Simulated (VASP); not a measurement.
Level of theory: LDA (Ceperley-Alder, Perdew-Zunger), VASP's LDA PAW potentials (set 64) (plane waves; VASP).

VASP ran on this input.

### INCAR
```
SYSTEM = InPd
PREC = Accurate
ENCUT = 150
EDIFF = 1E-6
NELM = 100
ALGO = Normal
LREAL = .FALSE.
LASPH = .TRUE.
ISMEAR = 1
SIGMA = 0.1
LMAXMIX = 4
LWAVE = .FALSE.
LCHARG = .FALSE.
ISIF = 2
```

**KPOINTS**
```
Automatic
0
G
2 2 2
0.5 0.5 0.5
```

**POSCAR**
```
InPd
1
    3.2718800000     0.0000000000     0.0000000000
    0.0000000000     3.2718800000     0.0000000000
    0.0000000000     0.0000000000     3.2718800000
In Pd
1 1
Direct
 -0.0001540000   0.0017000000  -0.0037840000
  0.5001540000   0.4983000000   0.5037840000
```

POTCAR, in this order: In_d Pd (LDA.64 set). Program: vasp_std.

The resulting files:

File OUTCAR:
```
 ion  position               nearest neighbor table
   1  1.000  0.002  0.996-   2 2.81   2 2.81   2 2.83   2 2.83   2 2.84   2 2.84   2 2.85   2 2.85
  LATTYP: Found a simple cubic cell.
 ALAT       =     3.2718800000
 Subroutine PRICEL returns:
 Original cell was already a primitive cell.
 Subroutine GETGRP returns: Found  1 space group operations
The static configuration has the point symmetry C_1 .
The dynamic configuration has the point symmetry C_1 .
 Subroutine INISYM returns: Found  1 space group operations
 Subroutine IBZKPT returns following result:
 Found      4 irreducible k-points:

 Following reciprocal coordinates:
            Coordinates               Weight
  0.250000  0.250000  0.250000      2.000000
 -0.250000  0.250000  0.250000      2.000000
 -0.250000 -0.250000  0.250000      2.000000
  0.250000 -0.250000  0.250000      2.000000
   k-points           NKPTS =      4   k-points in BZ     NKDIM =      4   number of bands    NBANDS=     15
   number of dos      NEDOS =    301   number of ions     NIONS =      2
   total plane-waves  NPLWV =   2744
   dimension x,y,z NGX =    14 NGY =   14 NGZ =   14
   dimension x,y,z NGXF=    28 NGYF=   28 NGZF=   28
   ions per type =               1   1
   PREC   = accura    normal or accurate (medium, high low for compatibility)
   ISTART =      0    job   : 0-new  1-cont  2-samecut
   ICHARG =      2    charge: 1-file 2-atom 10-const
   ISPIN  =      1    spin polarized calculation?
   LNONCOLLINEAR =      F non collinear calculations
   LSORBIT =      F    spin-orbit coupling
   INIWAV =      1    electr: 0-lowe 1-rand  2-diag
   ENCUT  =  150.0 eV  11.02 Ry    3.32 a.u.   3.27  3.27  3.27*2*pi/ulx,y,z
   NELM   =    100;   NELMIN=  2; NELMDL= -5     # of ELM steps
   EDIFF  = 0.1E-05   stopping-criterion for ELM
   LREAL  =      F    real-space projection
   NLSPLINE    = F    spline interpolate recip. space projectors
   LMAXMIX     =    4 max onsite mixed and CHGCAR
   VOSKOWN=      0    Vosko Wilk Nusair interpolation
   EDIFFG = 0.1E-04   stopping-criterion for IOM
   NSW    =      0    number of steps for IOM
   NBLOCK =      1;   KBLOCK =      1    inner block; outer block
   IBRION =     -1    ionic relax: 0-MD 1-quasi-New 2-CG
   NFREE  =      0    steps in history (QN), initial steepest desc. (CG)
   ISIF   =      2    stress and relaxation
   ISYM   =      2    0-nonsym 1-usesym 2-fastsym
   TEIN   =    0.0    initial temperature
   TEBEG  =    0.0;   TEEND  =   0.0 temperature during run
   SMASS  =  -3.00    Nose mass-parameter (am)
   PSTRESS=    0.0 pullay stress
   NELECT =      23.0000    total number of electrons
   EFERMI =   0.00;   METHOD = LEGACY
   ISMEAR =     1;   SIGMA  =   0.10  broadening in eV -4-tet -1-fermi 0-gaus
   IALGO  =     38    algorithm
   LDIAG  =      T    sub-space diagonalisation (order eigenvalues)
   IMIX   =      4    mixing-type and parameters
     AMIX     =   0.40;   BMIX     =  1.00
     AMIX_MAG =   1.60;   BMIX_MAG =  1.00
     AMIN     =   0.10
   GGA     = CA    functional components
   VOSKOWN =     0    Vosko Wilk Nusair interpolation
   LHFCALC =     F    Hartree Fock is set to
   LHFONE  =     F    Hartree Fock one center treatment
   AEXX    =    0.0000 exact exchange contribution
   IVDW    =     0    specifies the selected vdW correction
   LEPSILON=     F    determine dielectric tensor
   LRPA    =     F    only Hartree local field effects (RPA)
  energy-cutoff  :      150.00
  volume of cell :       35.03
      direct lattice vectors                 reciprocal lattice vectors
     3.271880000  0.000000000  0.000000000     0.305634681  0.000000000  0.000000000
     0.000000000  3.271880000  0.000000000     0.000000000  0.305634681  0.000000000
     0.000000000  0.000000000  3.271880000     0.000000000  0.000000000  0.305634681
 k-point     1 :   0.2500 0.2500 0.2500  plane waves:     136
 k-point     2 :  -0.2500 0.2500 0.2500  plane waves:     136
...
```

OSZICAR:
```
       N       E                     dE             d eps       ncg     rms          rms(c)
DAV:   1     0.568351387280E+02    0.56835E+02   -0.63022E+03   151   0.573E+02
DAV:   2    -0.549173989293E-02   -0.56841E+02   -0.56079E+02   134   0.173E+02
DAV:   3    -0.648158628886E+00   -0.64267E+00   -0.62835E+00   134   0.187E+01
DAV:   4    -0.651392522692E+00   -0.32339E-02   -0.32296E-02   162   0.128E+00
DAV:   5    -0.651412167754E+00   -0.19645E-04   -0.19645E-04   134   0.969E-02    0.398E+01
DAV:   6     0.241320752694E+01    0.30646E+01   -0.15233E+01   120   0.298E+01    0.982E+00
DAV:   7     0.284376293765E+01    0.43056E+00   -0.10891E+00   120   0.117E+01    0.776E+00
DAV:   8     0.290027357407E+01    0.56511E-01   -0.25882E-01   120   0.495E+00    0.250E+00
DAV:   9     0.290553558303E+01    0.52620E-02   -0.10111E-02   120   0.100E+00    0.147E+00
DAV:  10     0.290778396691E+01    0.22484E-02   -0.73426E-03   120   0.913E-01    0.109E-01
DAV:  11     0.290778697630E+01    0.30094E-05   -0.48734E-05   134   0.497E-02    0.493E-02
DAV:  12     0.290778861908E+01    0.16428E-05   -0.23868E-06   116   0.168E-02    0.692E-03
DAV:  13     0.290778864294E+01    0.23858E-07   -0.14195E-07    60   0.275E-03
   1 F= 0.29077886E+01 E0= 0.29162516E+01  d E =-.253890E-01
```

### OUTCAR
```
------------------------ aborting loop because EDIFF is reached ----------------------------------------
  FORCE on cell =-STRESS in cart. coord.  units (eV):
  Direction    XX          YY          ZZ          XY          YZ          ZX
  --------------------------------------------------------------------------------------
  Total     -103.1264950   -103.1244323   -103.1162056     -0.0007808     -0.0191087      0.0017279
  in kB    -4717.2483224  -4717.1539681  -4716.7776605     -0.0357139     -0.8740781      0.0790396
  external PRESSURE =   -4717.0599837 kB  Pullay stress =       0.0000000 kB
  volume of cell :       35.03
      direct lattice vectors                 reciprocal lattice vectors
     3.271880000  0.000000000  0.000000000     0.305634681  0.000000000  0.000000000
     0.000000000  3.271880000  0.000000000     0.000000000  0.305634681  0.000000000
     0.000000000  0.000000000  3.271880000     0.000000000  0.000000000  0.305634681
 POSITION                                       TOTAL-FORCE (eV/Angst)
 -----------------------------------------------------------------------------------
      3.27138      0.00556      3.25950         0.010342     -0.114301      0.255346
      1.63644      1.63038      1.64832        -0.010342      0.114301     -0.255346
 -----------------------------------------------------------------------------------
    total drift:                                0.000012     -0.000153      0.000092
  FREE ENERGIE OF THE ION-ELECTRON SYSTEM (eV)
  ---------------------------------------------------
  free  energy   TOTEN  =         2.9077886429 eV

  energy  without entropy=        2.9331776417  energy(sigma->0) =        2.91625164
```
(Selected blocks of OUTCAR.)

The cut-off of 150 eV is far too low for these In_d and Pd potentials. The positive total energy and the huge negative pressure are artefacts of the small basis, not properties of InPd, and the forces can't be trusted either. That the SCF loop converged says nothing about the basis.

The structure comes from a computed database's InPd entry; how it stands against other phases isn't given here. The cell was not relaxed at this level, atoms are displaced from their ideal sites. The k-mesh is coarse (spacing up to 0.96 per Å, 2π included), so the numbers may not be converged in it. The run is one of a series of settings (ENCUT = 150, KPOINTS 2×2×2 Γ-centred mesh shifted by (0.5, 0.5, 0.5) against the base run), some of them coarse on purpose. The electron count is odd and the run is not spin-polarised, which forces a metal.
